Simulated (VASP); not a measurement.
These are PBEsol GGA, VASP's PBE PAW potentials (set 64) (plane waves; VASP 6.6.1) values and carry that method's errors.

VASP ran on this input.

File POSCAR:
```
ZrO2
1
    5.2611417165     0.0000000000     0.0000000000
    0.0000000000     5.0578293665     0.0000000000
    0.0000000000     0.0000000000     5.0739887168
Zr O
4 8
Direct
  0.0307633321   0.7331418210   0.7483716316
  0.9692366679   0.2668581790   0.2483716316
  0.4692366679   0.7331418210   0.2483716316
  0.5307633321   0.2668581790   0.7483716316
  0.2305259145   0.4632893308   0.5013988508
  0.7694740855   0.5367106692   0.0013988508
  0.2694740855   0.4632893308   0.0013988508
  0.7305259145   0.5367106692   0.5013988508
  0.3651700618   0.9318120929   0.6062395177
  0.6348299382   0.0681879071   0.1062395177
  0.1348299382   0.9318120929   0.1062395177
  0.8651700618   0.0681879071   0.6062395177
```

INCAR:
```
SYSTEM = ZrO2
PREC = Accurate
ENCUT = 520
EDIFF = 1E-6
NELM = 100
ALGO = Normal
LREAL = .FALSE.
LASPH = .TRUE.
ISMEAR = 0
SIGMA = 0.05
GGA = PS
LMAXMIX = 4
LWAVE = .FALSE.
LCHARG = .FALSE.
IBRION = 2
ISIF = 3
NSW = 60
EDIFFG = -0.02
```

File KPOINTS:
```
Automatic
0
Gamma
4 4 4
```

POTCAR, in this order: Zr_sv O (PBE.64 set). Program: vasp_std.

Output

### OUTCAR
```
 ion  position               nearest neighbor table
   1  0.031  0.733  0.748-  12 2.04   6 2.13   5 2.13  11 2.15   9 2.15   8 2.25   7 2.26   3 3.43
                             3 3.43   2 3.48   2 3.48   4 3.53   4 3.53   2 3.72   2 3.72   4 3.77
   2  0.969  0.267  0.248-  11 2.04   5 2.13   6 2.13  12 2.15  10 2.15   7 2.25   8 2.26   4 3.43
                             4 3.43   1 3.48   1 3.48   3 3.53   3 3.53   1 3.72   1 3.72   3 3.77
   3  0.469  0.733  0.248-  10 2.04   8 2.13   7 2.13   9 2.15  11 2.15   6 2.25   5 2.26   1 3.43
                             1 3.43   4 3.48   4 3.48   2 3.53   2 3.53   4 3.72   4 3.72   2 3.77
   4  0.531  0.267  0.748-   9 2.04   7 2.13   8 2.13  10 2.15  12 2.15   5 2.25   6 2.26   2 3.43
                             2 3.43   3 3.48   3 3.48   1 3.53   1 3.53   3 3.72   3 3.72   1 3.77
   5  0.231  0.463  0.501-   2 2.13   1 2.13   4 2.25   3 2.26
   6  0.769  0.537  0.001-   1 2.13   2 2.13   3 2.25   4 2.26
   7  0.269  0.463  0.001-   4 2.13   3 2.13   2 2.25   1 2.26
   8  0.731  0.537  0.501-   3 2.13   4 2.13   1 2.25   2 2.26
   9  0.365  0.932  0.606-   4 2.04   3 2.15   1 2.15
  10  0.635  0.068  0.106-   3 2.04   4 2.15   2 2.15
  11  0.135  0.932  0.106-   2 2.04   1 2.15   3 2.15
  12  0.865  0.068  0.606-   1 2.04   2 2.15   4 2.15
  LATTYP: Found a simple orthorhombic cell.
 ALAT       =     5.0578293665
 B/A-ratio  =     1.0031949180
 C/A-ratio  =     1.0401975502
 Subroutine PRICEL returns:
 Original cell was already a primitive cell.
 Subroutine GETGRP returns: Found  4 space group operations
The static configuration has the point symmetry C_1 .
...
```

OSZICAR:
```
       N       E                     dE             d eps       ncg     rms          rms(c)
DAV:   1     0.945718917163E+03    0.94572E+03   -0.54304E+04  3078   0.173E+03
DAV:   2    -0.596093046999E+02   -0.10053E+04   -0.97386E+03  3777   0.478E+02
DAV:   3    -0.136386297284E+03   -0.76777E+02   -0.76426E+02  4050   0.127E+02
DAV:   4    -0.141909370651E+03   -0.55231E+01   -0.55190E+01  4819   0.274E+01
DAV:   5    -0.142165191344E+03   -0.25582E+00   -0.25580E+00  3988   0.453E+00    0.545E+01
DAV:   6    -0.120086707363E+03    0.22078E+02   -0.12138E+02  3852   0.504E+01    0.242E+01
DAV:   7    -0.120129904940E+03   -0.43198E-01   -0.91908E+00  4212   0.125E+01    0.128E+01
DAV:   8    -0.120056716806E+03    0.73188E-01   -0.78493E-01  3784   0.441E+00    0.132E+00
DAV:   9    -0.120053112615E+03    0.36042E-02   -0.14872E-01  3724   0.150E+00    0.691E-01
DAV:  10    -0.120052926723E+03    0.18589E-03   -0.28360E-02  3656   0.902E-01    0.257E-01
DAV:  11    -0.120053225300E+03   -0.29858E-03   -0.23213E-03  3860   0.248E-01    0.524E-02
DAV:  12    -0.120053230998E+03   -0.56979E-05   -0.52944E-04  3590   0.989E-02    0.631E-02
DAV:  13    -0.120053206218E+03    0.24780E-04   -0.26749E-04  3555   0.747E-02    0.213E-02
DAV:  14    -0.120053205094E+03    0.11237E-05   -0.23195E-05  3809   0.234E-02    0.302E-03
DAV:  15    -0.120053205669E+03   -0.57524E-06   -0.12792E-06  2260   0.650E-03
   1 F= -.12005321E+03 E0= -.12005321E+03  d E =-.120053E+03
       N       E                     dE             d eps       ncg     rms          rms(c)
DAV:   1    -0.120053415267E+03   -0.21017E-03   -0.91896E-02  3107   0.155E+00    0.928E-02
DAV:   2    -0.120053490135E+03   -0.74868E-04   -0.17349E-03  3729   0.201E-01    0.527E-02
DAV:   3    -0.120053450547E+03    0.39588E-04   -0.11719E-04  4307   0.570E-02    0.186E-02
DAV:   4    -0.120053446400E+03    0.41476E-05   -0.20321E-05  3755   0.250E-02    0.705E-03
DAV:   5    -0.120053446179E+03    0.22098E-06   -0.36821E-06  2921   0.948E-03
   2 F= -.12005345E+03 E0= -.12005345E+03  d E =-.240509E-03
```

OUTCAR:
```
------------------------ aborting loop because EDIFF is reached ----------------------------------------
  FORCE on cell =-STRESS in cart. coord.  units (eV):
  Direction    XX          YY          ZZ          XY          YZ          ZX
  --------------------------------------------------------------------------------------
  Total       -0.0403854     -0.0286938     -0.0209253      0.0000000      0.0000000      0.0000000
  in kB       -0.4791793     -0.3404571     -0.2482822      0.0000000      0.0000000      0.0000000
  external PRESSURE =      -0.3559728 kB  Pullay stress =       0.0000000 kB
  volume of cell :      135.03
      direct lattice vectors                 reciprocal lattice vectors
     5.259596948  0.000000000  0.000000000     0.190128637  0.000000000  0.000000000
     0.000000000  5.057823778  0.000000000     0.000000000  0.197713492  0.000000000
     0.000000000  0.000000000  5.075986477     0.000000000  0.000000000  0.197006041
 POSITION                                       TOTAL-FORCE (eV/Angst)
 -----------------------------------------------------------------------------------
      0.16173      3.70866      3.79848         0.002796     -0.017710     -0.005281
      5.09786      1.34917      1.26049        -0.002796      0.017710     -0.005281
      2.46807      3.70866      1.26049        -0.002796     -0.017710     -0.005281
      2.79153      1.34917      3.79848         0.002796      0.017710     -0.005281
      1.21320      2.34180      2.54478         0.012494     -0.014840     -0.002132
      4.04639      2.71602      0.00679        -0.012494      0.014840     -0.002132
      1.41660      2.34180      0.00679        -0.012494     -0.014840     -0.002132
      3.84300      2.71602      2.54478         0.012494      0.014840     -0.002132
      1.92124      4.71300      3.07782         0.006255     -0.011343      0.007414
      3.33836      0.34483      0.53982        -0.006255      0.011343      0.007414
      0.70856      4.71300      0.53982        -0.006255     -0.011343      0.007414
      4.55103      0.34483      3.07782         0.006255      0.011343      0.007414
 -----------------------------------------------------------------------------------
    total drift:                                0.000000      0.000000     -0.000312
  FREE ENERGIE OF THE ION-ELECTRON SYSTEM (eV)
  ---------------------------------------------------
  free  energy   TOTEN  =      -120.0534461786 eV

  energy  without entropy=     -120.0534461786  energy(sigma->0) =     -120.05344618

 reached required accuracy - stopping structural energy minimisation
```
(Selected blocks of OUTCAR.)

### CONTCAR
```
ZrO2
   1.00000000000000
     5.2595969481214446    0.0000000000000000    0.0000000000000000
     0.0000000000000000    5.0578237777052122    0.0000000000000000
     0.0000000000000000    0.0000000000000000    5.0759864767677847
  Zr              O
     4     8
Direct
     0.0307499236810243    0.7332517787051936    0.7483242557673119
     0.9692500763189756    0.2667482212948064    0.2483242557673119
     0.4692500763189757    0.7332517787051936    0.2483242557673119
     0.5307499236810244    0.2667482212948064    0.7483242557673119
     0.2306644955055228    0.4630063058784420    0.5013375836186565
     0.7693355044944772    0.5369936941215580    0.0013375836186565
     0.2693355044944772    0.4630063058784420    0.0013375836186565
     0.7306644955055228    0.5369936941215580    0.5013375836186565
     0.3652819877882285    0.9318231023554185    0.6063481607140311
     0.6347180122117716    0.0681768976445814    0.1063481607140311
     0.1347180122117716    0.9318231023554185    0.1063481607140311
     0.8652819877882284    0.0681768976445814    0.6063481607140311
```

**OUTCAR**
```
 val. band max:        6.3403441515   @ k =   0.0000   0.0000   0.0000

 cond. band min:      10.2069910274   @ k =   0.0000   0.5000   0.0000


 Fermi energy:         6.5895561014

 k-point     1 :       0.0000    0.0000    0.0000
  band No.  band energies     occupation
      1     -41.0910      2.00000
      2     -41.0268      2.00000
      3     -41.0255      2.00000
      4     -41.0216      2.00000
      5     -19.7715      2.00000
      6     -19.7710      2.00000
      7     -19.7471      2.00000
      8     -19.3267      2.00000
      9     -19.2406      2.00000
     10     -19.2153      2.00000
     11     -19.2120      2.00000
     12     -19.1779      2.00000
     13     -19.1573      2.00000
     14     -19.0302      2.00000
     15     -19.0054      2.00000
     16     -18.9946      2.00000
     17     -11.3441      2.00000
     18     -10.2092      2.00000
     19     -10.0506      2.00000
     20     -10.0416      2.00000
     21      -9.3025      2.00000
     22      -9.2816      2.00000
     23      -9.2192      2.00000
     24      -9.0138      2.00000
     25       1.0385      2.00000
     26       1.1726      2.00000
     27       1.2869      2.00000
     28       1.6774      2.00000
     29       1.8842      2.00000
     30       1.9234      2.00000
     31       3.3171      2.00000
     32       3.3355      2.00000
     33       3.4159      2.00000
     34       3.5159      2.00000
     35       3.8637      2.00000
     36       4.0215      2.00000
     37       4.2932      2.00000
     38       4.3272      2.00000
     39       4.4446      2.00000
     40       4.8176      2.00000
     41       4.8775      2.00000
     42       5.1511      2.00000
     43       5.2745      2.00000
     44       5.4108      2.00000
     45       5.5498      2.00000
     46       6.0758      2.00000
     47       6.2238      2.00000
     48       6.3403      2.00000
     49      10.7212      0.00000
     50      10.7379      0.00000
     51      10.9704      0.00000
...
```

The structure comes from a computed database's ZrO2 entry (Pca2_1); how it stands against other phases isn't given here. This run relaxes it. Symmetry was kept, so distortions that lower it aren't found. The start is the result of an earlier pass.
